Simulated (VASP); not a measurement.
# CoSn: convergence with the SCF threshold and speed settings, part 2 of 4

How sensitive are energy and pressure of CoSn to the SCF threshold and speed settings? The series runs use PBEsol. The start is a computed cell from the Materials Project.

VASP 6.6.1; PBEsol, spin-polarised from a ferromagnetic start; plane waves and PAW (Co, Sn_d).

Still holding for the runs below: The k-mesh is coarse for a metal.

So far. Step 3 (SCF threshold: EDIFF = 0.001): Against the run before the energy moves by +0.28 meV an atom and the pressure by -6.23 GPa, after 12 cycles in 15 s. Step 4 (SCF threshold: EDIFF = 1E-04): Against the run before the energy moves by -0.01 meV an atom and the pressure by +0.22 GPa, after 13 cycles in 16 s.

### 5. SCF threshold: EDIFF = 1E-05

Input file INCAR:

```
SYSTEM = CoSn
PREC = Accurate
ENCUT = 400
EDIFF = 1E-05
NELM = 100
ISMEAR = -1
SIGMA = 0.05
LREAL = .FALSE.
ALGO = Normal
GGA = PS
NBANDS = 49
ISPIN = 2
MAGMOM = 2 2 2 0 0 0
LASPH = .TRUE.
LMAXMIX = 4
LORBIT = 11
LWAVE = .FALSE.
LCHARG = .FALSE.
KPAR = 8
ISIF = 2
```

Input file POSCAR:

```
CoSn
1.0
    5.2460399276      0.0000000000      0.0000000000
   -2.6230199638      4.5432038466      0.0000000000
    0.0000000000      0.0000000000      4.1875903000
Co Sn
3 3
Direct
    0.0000000000      0.5000000000      0.0000000000
    0.5000000000      0.5000000000      0.0000000000
    0.5000000000      0.0000000000      0.0000000000
    0.6666666700      0.3333333300      0.5000000000
    0.3333333300      0.6666666700      0.5000000000
    0.0000000000      0.0000000000      0.0000000000
```

Input file KPOINTS:

```
Automatic mesh
0
Gamma
5 5 6
0 0 0
```

The projector-augmented-wave data sets are Co and Sn_d (PBE family, release 64).

On the command line:

```bash
> mpirun -np 8 vasp_std
```

What it wrote:

```text
[... set-up lines as in an earlier step ...]
 entering main loop
       N       E                     dE             d eps       ncg     rms          rms(c)
[... 11 cycles as in an earlier step ...]
DAV:  12    -0.369445602187E+02    0.13411E-03   -0.53816E-04  4527   0.184E-01    0.673E-02
DAV:  13    -0.369445669828E+02   -0.67641E-05   -0.63895E-05  4866   0.635E-02
   1 F= -.36944567E+02 E0= -.36923669E+02  d E =-.417969E-01  mag=    -0.0014
```

Run time: 16 s. Hardware: 8 MPI ranks of AMD EPYC 9R45, shared host; peak memory 2.2 GiB; 2.1 min of CPU time.

OUTCAR, selected parts (step 5):

```text
  Total       -1.4875196     -1.4875196     -1.1333847      0.0000000      0.0000000      0.0000000
  in kB      -23.8789530    -23.8789530    -18.1940729      0.0000000      0.0000000      0.0000000
  external PRESSURE =     -21.9839930 kB  Pullay stress =       0.0000000 kB

  FREE ENERGIE OF THE ION-ELECTRON SYSTEM (eV)
  ---------------------------------------------------
  free  energy   TOTEN  =       -36.9445669828 eV

  energy  without entropy=      -36.9027701097  energy(sigma->0) =      -36.92366855

 magnetization (x)
# of ion       s       p       d       tot
------------------------------------------
    1       -0.000  -0.000  -0.001  -0.001
    2       -0.000  -0.000  -0.001  -0.001
    3       -0.000  -0.000  -0.001  -0.001
    4        0.000   0.000  -0.000   0.000
    5        0.000   0.000  -0.000   0.000
    6        0.000   0.000   0.000   0.000
--------------------------------------------------
tot          0.000   0.000  -0.003  -0.003

[... 3 parts as in an earlier step ...]

[... 1 further part left out ...]
[key lines of the parts left out:]
E-fermi :   9.9704
```

Against the run before the energy stays within 0.01 meV an atom; the pressure moves by -0.01 GPa, after 13 cycles in 16 s.

### 6. SCF threshold: EDIFF = 1E-06

Changes to INCAR since step 5:

```diff
@@ -3,3 +3,3 @@
 ENCUT = 400
-EDIFF = 1E-05
+EDIFF = 1E-06
 NELM = 100
```

POSCAR is that of step 5.

KPOINTS is that of step 5.

On the command line:

```bash
> mpirun -np 8 vasp_std
```

What it wrote:

```text
[... set-up lines as in an earlier step ...]
 entering main loop
       N       E                     dE             d eps       ncg     rms          rms(c)
[... 12 cycles as in an earlier step ...]
DAV:  13    -0.369445670733E+02   -0.68546E-05   -0.64808E-05  5291   0.635E-02    0.286E-02
DAV:  14    -0.369445687963E+02   -0.17231E-05   -0.14624E-05  5070   0.297E-02    0.909E-03
DAV:  15    -0.369445698139E+02   -0.10176E-05   -0.30113E-06  3920   0.171E-02    0.380E-03
DAV:  16    -0.369445696671E+02    0.14683E-06   -0.36513E-07  2441   0.478E-03
   1 F= -.36944570E+02 E0= -.36923710E+02  d E =-.417186E-01  mag=     0.0002
```

Elapsed: 20 s, on 8 MPI ranks; peak memory 2.2 GiB; 2.6 min of CPU time.

OUTCAR, selected parts (step 6):

```text
  Total       -1.4842231     -1.4842231     -1.1043950      0.0000000      0.0000000      0.0000000
  in kB      -23.8260342    -23.8260342    -17.7287052      0.0000000      0.0000000      0.0000000
  external PRESSURE =     -21.7935912 kB  Pullay stress =       0.0000000 kB

 POSITION                                       TOTAL-FORCE (eV/Angst)
 -----------------------------------------------------------------------------------
     -1.31151      2.27160      0.00000         0.000000      0.000000      0.000000
      1.31151      2.27160      0.00000         0.000000      0.000000      0.000000
      2.62302      0.00000      0.00000         0.000000      0.000000      0.000000
      2.62302      1.51440      2.09380         0.000000     -0.000000     -0.000000
     -0.00000      3.02880      2.09380        -0.000000      0.000000      0.000000
      0.00000      0.00000      0.00000         0.000000      0.000000      0.000000
 -----------------------------------------------------------------------------------
    total drift:                                0.000000      0.000000      0.000000

  FREE ENERGIE OF THE ION-ELECTRON SYSTEM (eV)
  ---------------------------------------------------
  free  energy   TOTEN  =       -36.9445696671 eV

  energy  without entropy=      -36.9028510601  energy(sigma->0) =      -36.92371036

 magnetization (x)
# of ion       s       p       d       tot
------------------------------------------
    1       -0.000  -0.000   0.000   0.000
    2       -0.000  -0.000   0.000   0.000
    3       -0.000  -0.000   0.000   0.000
    4        0.000  -0.000   0.000  -0.000
    5        0.000  -0.000   0.000  -0.000
    6       -0.000  -0.000   0.000  -0.000
--------------------------------------------------
tot          0.000  -0.000   0.000   0.000

[... 2 parts as in an earlier step ...]

[... 1 further part left out ...]
[key lines of the parts left out:]
E-fermi :   9.9709
```

Against the run before the energy moves by -0.01 meV an atom and the pressure by +0.02 GPa, after 16 cycles in 20 s.

### 7. SCF threshold: EDIFF = 1E-08

Changes to INCAR since step 6:

```diff
@@ -3,3 +3,3 @@
 ENCUT = 400
-EDIFF = 1E-06
+EDIFF = 1E-08
 NELM = 100
```

POSCAR is that of step 6.

KPOINTS is that of step 6.

On the command line:

```bash
> mpirun -np 8 vasp_std
```

What it wrote:

```text
[... set-up lines as in an earlier step ...]
 entering main loop
       N       E                     dE             d eps       ncg     rms          rms(c)
[... 13 cycles as in an earlier step ...]
DAV:  14    -0.369445687973E+02   -0.17241E-05   -0.14635E-05  5126   0.297E-02    0.909E-03
DAV:  15    -0.369445698209E+02   -0.10236E-05   -0.30643E-06  4288   0.171E-02    0.380E-03
DAV:  16    -0.369445696738E+02    0.14718E-06   -0.37789E-07  4877   0.455E-03    0.167E-03
DAV:  17    -0.369445695382E+02    0.13557E-06   -0.49287E-08  4217   0.152E-03    0.654E-04
DAV:  18    -0.369445694860E+02    0.52185E-07   -0.88828E-09  2912   0.630E-04    0.380E-04
DAV:  19    -0.369445694878E+02   -0.17517E-08   -0.31274E-09  2307   0.482E-04
   1 F= -.36944569E+02 E0= -.36923710E+02  d E =-.417188E-01  mag=     0.0000
```

The job ended after 23 s (8 MPI ranks; peak memory 2.3 GiB).

From OUTCAR (step 7):

```text
  Total       -1.4805394     -1.4805394     -1.1006228      0.0000000      0.0000000     -0.0000000
  in kB      -23.7669008    -23.7669008    -17.6681499      0.0000000      0.0000000     -0.0000000
  external PRESSURE =     -21.7339838 kB  Pullay stress =       0.0000000 kB

 POSITION                                       TOTAL-FORCE (eV/Angst)
 -----------------------------------------------------------------------------------
     -1.31151      2.27160      0.00000        -0.000000      0.000000      0.000000
      1.31151      2.27160      0.00000        -0.000000      0.000000      0.000000
      2.62302      0.00000      0.00000        -0.000000      0.000000      0.000000
      2.62302      1.51440      2.09380        -0.000000      0.000000     -0.000000
     -0.00000      3.02880      2.09380         0.000000     -0.000000      0.000000
      0.00000      0.00000      0.00000        -0.000000      0.000000      0.000000
 -----------------------------------------------------------------------------------
    total drift:                                0.000000      0.000000      0.000000

  FREE ENERGIE OF THE ION-ELECTRON SYSTEM (eV)
  ---------------------------------------------------
  free  energy   TOTEN  =       -36.9445694878 eV

  energy  without entropy=      -36.9028506842  energy(sigma->0) =      -36.92371009

 magnetization (x)
# of ion       s       p       d       tot
------------------------------------------
    1        0.000   0.000   0.000   0.000
    2        0.000   0.000   0.000   0.000
    3        0.000   0.000   0.000   0.000
    4        0.000   0.000  -0.000   0.000
    5        0.000   0.000  -0.000   0.000
    6       -0.000  -0.000  -0.000  -0.000
--------------------------------------------------
tot         -0.000  -0.000   0.000   0.000

[... 2 parts as in an earlier step ...]

[... 1 further part left out ...]
[key lines of the parts left out:]
E-fermi :   9.9710
```

Against the run before the energy stays within 0.01 meV an atom; the pressure moves by +0.01 GPa, after 19 cycles in 23 s.

### 8. The SCF threshold series as a table

This step: convergence of PBEsol results with the threshold; plane waves and PAW (VASP 6.6.1).

Derived from the runs above.

Differences are taken from the run with EDIFF = 1E-08. Results of the series, by row:

| setting | status | energy less the reference (meV/atom) | pressure (GPa) | moment (μB) | SCF cycles | wall time (s) |
| --- | --- | --- | --- | --- | --- | --- |
| EDIFF = 0.01 | converged | -0.2563 | 3.811 | 0.0044 | 10 | 12.6 |
| EDIFF = 0.001 | converged | 0.01994 | -2.415 | -0.0034 | 12 | 14.8 |
| EDIFF = 1E-04 | converged | 0.007205 | -2.191 | -0.0013 | 13 | 16 |
| EDIFF = 1E-05 | converged | 0.006923 | -2.198 | -0.0014 | 13 | 16.4 |
| EDIFF = 1E-06 | converged | -4.50e-5 | -2.179 | 2.00e-4 | 16 | 19.8 |
| EDIFF = 1E-08 | converged | 0 | -2.173 | 0 | 19 | 23 |

### 9. Speed settings: KPAR = 1, NCORE = 1

This step: PBEsol, spin-polarised from a ferromagnetic start; plane waves and PAW (Co, Sn_d) (VASP 6.6.1).

KPAR splits the ranks over k-points and NCORE shares a band among ranks; these and NSIM or LPLANE change the time, not the physics, while LREAL, PREC, ALGO and ISYM can move both.

Changes to INCAR since step 7:

```diff
@@ -3,3 +3,3 @@
 ENCUT = 400
-EDIFF = 1E-08
+EDIFF = 1E-06
 NELM = 100
@@ -18,3 +18,4 @@
 LCHARG = .FALSE.
-KPAR = 8
+KPAR = 1
+NCORE = 1
 ISIF = 2
```

POSCAR is that of step 7.

KPOINTS is that of step 7.

On the command line:

```bash
> mpirun -np 8 vasp_std
```

What it wrote:

```text
[banner, memory and clock lines left out]
running    8 mpi-ranks, on    1 nodes
 distrk:  each k-point on    8 cores,    1 groups
 distr:  one band on    1 cores,    8 groups

 POSCAR found type information on POSCAR CoSn
 POSCAR found :  2 types and       6 ions
 [... a notice as in an earlier step ...]

 [... a notice as in an earlier step ...]

 LDA part: xc-table for (Slater+PW92), standard interpolation
|                                                                             |
|           W    W    AA    RRRRR   N    N  II  N    N   GGGG   !!!           |
|           W    W   A  A   R    R  NN   N  II  NN   N  G    G  !!!           |
|           W    W  A    A  R    R  N N  N  II  N N  N  G       !!!           |
|           W WW W  AAAAAA  RRRRR   N  N N  II  N  N N  G  GGG   !            |
|           WW  WW  A    A  R   R   N   NN  II  N   NN  G    G                |
|           W    W  A    A  R    R  N    N  II  N    N   GGGG   !!!           |
|                                                                             |
|     The number of bands has been changed from the values supplied in        |
|     The orbitals not found in the WAVECAR file will be initialized with     |
|     random numbers, which is usually adequate. For correlated               |
|     calculations, however, you should redo the groundstate calculation.     |
|     I found NBANDS = 49. Now, NBANDS = 56.                                  |
|                                                                             |

 POSCAR, INCAR and KPOINTS ok, starting setup
 FFT: planning ... GRIDC
 FFT: planning ... GRID_SOFT
 FFT: planning ... GRID
 WAVECAR not read
 entering main loop
       N       E                     dE             d eps       ncg     rms          rms(c)
DAV:   1     0.652956882741E+03    0.65296E+03   -0.24270E+04  4848   0.169E+03
DAV:   2     0.732806167033E+02   -0.57968E+03   -0.54279E+03  4480   0.467E+02
DAV:   3    -0.333957373017E+02   -0.10668E+03   -0.10289E+03  4752   0.171E+02
DAV:   4    -0.391154815307E+02   -0.57197E+01   -0.56996E+01  5160   0.455E+01
DAV:   5    -0.392713945445E+02   -0.15591E+00   -0.15589E+00  6240   0.682E+00    0.182E+01
DAV:   6    -0.440599773208E+02   -0.47886E+01   -0.23115E+01  5552   0.507E+01    0.230E+01
DAV:   7    -0.370364116372E+02    0.70236E+01   -0.15879E+01  5392   0.387E+01    0.570E+00
DAV:   8    -0.369566918171E+02    0.79720E-01   -0.11078E+00  5920   0.730E+00    0.229E+00
DAV:   9    -0.369468339285E+02    0.98579E-02   -0.21325E-01  5408   0.359E+00    0.114E+00
DAV:  10    -0.369456421780E+02    0.11918E-02   -0.17642E-02  5896   0.999E-01    0.351E-01
DAV:  11    -0.369446836055E+02    0.95857E-03   -0.26713E-03  5440   0.396E-01    0.149E-01
DAV:  12    -0.369445601318E+02    0.12347E-03   -0.36932E-04  5216   0.145E-01    0.608E-02
DAV:  13    -0.369445669815E+02   -0.68497E-05   -0.45293E-05  6216   0.523E-02    0.262E-02
DAV:  14    -0.369445691287E+02   -0.21472E-05   -0.13183E-05  5912   0.249E-02    0.819E-03
DAV:  15    -0.369445698457E+02   -0.71706E-06   -0.24536E-06  4600   0.136E-02
   1 F= -.36944570E+02 E0= -.36923715E+02  d E =-.417101E-01  mag=     0.0003
```

The job ended after 18 s (8 MPI ranks; peak memory 0.95 GiB; 2.3 min of CPU time).

OUTCAR, selected parts (step 9):

```text
   k-points           NKPTS =     20   k-points in BZ     NKDIM =     20   number of bands    NBANDS=     56

   NELECT =      69.0000    total number of electrons

 E-fermi :   9.9709

 spin component 1
 k-point     1 :       0.0000    0.0000    0.0000
  band No.  band energies     occupation
    ...
     30       9.5275      0.99986
     31       9.5341      0.99984
     32       9.5341      0.99984
     33       9.5815      0.99959
     34       9.5815      0.99959
     35      10.4838      0.00004
     36      10.6190      0.00000
     37      11.3810      0.00000
     38      11.3810      0.00000
     39      12.9492      0.00000
    ...

 k-point     2 :       0.2000    0.0000    0.0000
  band No.  band energies     occupation
    ...
     30       9.4175      0.99998
     31       9.5071      0.99991
     32       9.5710      0.99966
     33       9.6428      0.99859
     34       9.8532      0.91324
     35      10.5201      0.00002
     36      11.0504      0.00000
     37      11.5982      0.00000
     38      11.9704      0.00000
     39      13.2797      0.00000
    ...

  Total       -1.4871815     -1.4871815     -1.1071612      0.0000000      0.0000000      0.0000000
  in kB      -23.8735255    -23.8735255    -17.7731105      0.0000000      0.0000000      0.0000000
  external PRESSURE =     -21.8400539 kB  Pullay stress =       0.0000000 kB

 POSITION                                       TOTAL-FORCE (eV/Angst)
 -----------------------------------------------------------------------------------
     -1.31151      2.27160      0.00000        -0.000000      0.000000     -0.000000
      1.31151      2.27160      0.00000        -0.000000      0.000000     -0.000000
      2.62302      0.00000      0.00000        -0.000000      0.000000     -0.000000
      2.62302      1.51440      2.09380        -0.000000      0.000000      0.000000
     -0.00000      3.02880      2.09380         0.000000     -0.000000     -0.000000
      0.00000      0.00000      0.00000         0.000000      0.000000     -0.000000
 -----------------------------------------------------------------------------------
    total drift:                                0.000000      0.000000      0.000000

  FREE ENERGIE OF THE ION-ELECTRON SYSTEM (eV)
  ---------------------------------------------------
  free  energy   TOTEN  =       -36.9445698457 eV

  energy  without entropy=      -36.9028597956  energy(sigma->0) =      -36.92371482

 magnetization (x)
# of ion       s       p       d       tot
------------------------------------------
    1       -0.000  -0.000   0.000   0.000
    2       -0.000  -0.000   0.000   0.000
    3       -0.000  -0.000   0.000   0.000
    4       -0.000  -0.000  -0.000  -0.000
    5       -0.000  -0.000  -0.000  -0.000
    6        0.000  -0.000  -0.000  -0.000
--------------------------------------------------
tot         -0.000  -0.000   0.000   0.000

[... 7 parts as in an earlier step ...]

[... 14 further parts left out ...]
```

This step gave:

```
SCF cycles : 15
bands      : 56
pressure   : -2.184 GPa
```

The series starts at -6.1540 eV an atom and -2.18 GPa, after 15 cycles in 18 s.

### 10. Speed settings: KPAR = 1, NCORE = 2

Changes to INCAR since step 9:

```diff
@@ -19,3 +19,3 @@
 KPAR = 1
-NCORE = 1
+NCORE = 2
 ISIF = 2
```

POSCAR is that of step 9.

KPOINTS is that of step 9.

On the command line:

```bash
> mpirun -np 8 vasp_std
```

What it wrote:

```text
[banner, memory and clock lines left out]
running    8 mpi-ranks, on    1 nodes
[...]
[... a notice as in an earlier step ...]

 LDA part: xc-table for (Slater+PW92), standard interpolation
|                                                                             |
|           W    W    AA    RRRRR   N    N  II  N    N   GGGG   !!!           |
|           W    W   A  A   R    R  NN   N  II  NN   N  G    G  !!!           |
|           W    W  A    A  R    R  N N  N  II  N N  N  G       !!!           |
|           W WW W  AAAAAA  RRRRR   N  N N  II  N  N N  G  GGG   !            |
|           WW  WW  A    A  R   R   N   NN  II  N   NN  G    G                |
|           W    W  A    A  R    R  N    N  II  N    N   GGGG   !!!           |
|                                                                             |
|     The number of bands has been changed from the values supplied in        |
|     The orbitals not found in the WAVECAR file will be initialized with     |
|     random numbers, which is usually adequate. For correlated               |
|     calculations, however, you should redo the groundstate calculation.     |
|     I found NBANDS = 49. Now, NBANDS = 52.                                  |
|                                                                             |

 POSCAR, INCAR and KPOINTS ok, starting setup
[...]
entering main loop
       N       E                     dE             d eps       ncg     rms          rms(c)
DAV:   1     0.634944064436E+03    0.63494E+03   -0.25022E+04  4332   0.181E+03
DAV:   2     0.646015711234E+02   -0.57034E+03   -0.54073E+03  4160   0.472E+02
DAV:   3    -0.341004862627E+02   -0.98702E+02   -0.95367E+02  4288   0.178E+02
DAV:   4    -0.391271122790E+02   -0.50266E+01   -0.50019E+01  4772   0.466E+01
[...]
DAV:  13    -0.369445670022E+02   -0.67423E-05   -0.53545E-05  5544   0.567E-02    0.271E-02
DAV:  14    -0.369445689283E+02   -0.19261E-05   -0.13687E-05  5320   0.275E-02    0.861E-03
DAV:  15    -0.369445698288E+02   -0.90046E-06   -0.27749E-06  4096   0.153E-02
   1 F= -.36944570E+02 E0= -.36923715E+02  d E =-.417105E-01  mag=     0.0003
```

Run time: 15 s. Hardware: 8 MPI ranks; peak memory 0.93 GiB.

Parts of OUTCAR (step 10):

```text
  Total       -1.4878863     -1.4878863     -1.1080922      0.0000000      0.0000000      0.0000000
  in kB      -23.8848399    -23.8848399    -17.7880555      0.0000000      0.0000000      0.0000000
  external PRESSURE =     -21.8525784 kB  Pullay stress =       0.0000000 kB

 POSITION                                       TOTAL-FORCE (eV/Angst)
 -----------------------------------------------------------------------------------
     -1.31151      2.27160      0.00000         0.000000      0.000000      0.000000
      1.31151      2.27160      0.00000         0.000000      0.000000      0.000000
      2.62302      0.00000      0.00000         0.000000      0.000000      0.000000
      2.62302      1.51440      2.09380        -0.000000      0.000000     -0.000000
     -0.00000      3.02880      2.09380        -0.000000     -0.000000      0.000000
      0.00000      0.00000      0.00000         0.000000      0.000000      0.000000
 -----------------------------------------------------------------------------------
    total drift:                                0.000000      0.000000      0.000000

  FREE ENERGIE OF THE ION-ELECTRON SYSTEM (eV)
  ---------------------------------------------------
  free  energy   TOTEN  =       -36.9445698288 eV

  energy  without entropy=      -36.9028593514  energy(sigma->0) =      -36.92371459

 magnetization (x)
# of ion       s       p       d       tot
------------------------------------------
    1        0.000  -0.000   0.000   0.000
    2        0.000  -0.000   0.000   0.000
    3        0.000  -0.000   0.000   0.000
    4       -0.000  -0.000  -0.000  -0.000
    5       -0.000  -0.000  -0.000  -0.000
    6        0.000  -0.000  -0.000  -0.000
--------------------------------------------------
tot         -0.000  -0.000   0.000   0.000

[... 1 part as in an earlier step ...]

[... 2 further parts left out ...]
[key lines of the parts left out:]
E-fermi :   9.9709
```

Against the first of the series the energy stays within 0.01 meV an atom and the pressure within 0.01 GPa, after 15 cycles in 15 s.

(Part 2 of 4 ends here.)

[Lines on the potential files, build, host, timing and source positions are cut from VASP's logs without a mark.]

[Logs are printed without paths, hosts, clocks, repeated set-up lines and the standing remarks that a program may print on its own settings, such as how far it seeks lower states.]

[Hosts, paths, dates, database ids (printed as entryN), source tags and the programs' standing remarks are cut or masked in the printed files.]

[A measured line is paired with the nearest computed mode of its activity, which favours agreement.]

[In band tables of VASP the shares of atoms and orbitals are scaled to a sum of 1 inside the atoms' spheres.]
